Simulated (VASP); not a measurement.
OSZICAR of a VASP run on Ru (hcp):

### OSZICAR
```
       N       E                     dE             d eps       ncg     rms          rms(c)
DAV:   1     0.281349769073E+03    0.28135E+03   -0.17709E+04  5400   0.170E+03
DAV:   2    -0.159074310035E+02   -0.29726E+03   -0.29150E+03  5702   0.494E+02
DAV:   3    -0.227493413749E+02   -0.68419E+01   -0.66387E+01  5682   0.803E+01
DAV:   4    -0.228311025254E+02   -0.81761E-01   -0.81105E-01  6522   0.743E+00
DAV:   5    -0.228322825251E+02   -0.11800E-02   -0.11800E-02  5902   0.855E-01    0.206E+01
DAV:   6    -0.215097938784E+02    0.13225E+01   -0.33929E+00  5468   0.193E+01    0.572E+00
DAV:   7    -0.214013192230E+02    0.10847E+00   -0.30025E-01  5578   0.509E+00    0.127E+00
DAV:   8    -0.213891715467E+02    0.12148E-01   -0.98999E-03  5514   0.127E+00    0.214E-01
DAV:   9    -0.213889958438E+02    0.17570E-03   -0.53607E-04  6968   0.256E-01    0.308E-02
DAV:  10    -0.213890198422E+02   -0.23998E-04   -0.13139E-05  5766   0.344E-02    0.565E-03
DAV:  11    -0.213890197372E+02    0.10497E-06   -0.46864E-07  3150   0.691E-03
   1 F= -.20580620E+02 E0= -.20580815E+02  d E =-.205806E+02
```

Task: Which electronic solver shows in the log?

Result: It is blocked Davidson (ALGO = Normal, or the opening steps of other solvers). The INCAR had ALGO = Normal.

Task: Can the final energy be trusted as converged?

Result: The calculation finished and met its thresholds. It stopped with EDIFF = 1E-6, NELM = 100, NSW = 40 and EDIFFG = -0.02 after 1 ionic step (LDA (Ceperley-Alder, Perdew-Zunger), plane waves, VASP's LDA PAW potentials (set 64)).

The compound is Ru in the hcp structure. This run relaxes it under an external pressure of 5 GPa, so F and E0 in the last line include the PV term, which the energies in the DAV lines leave out.
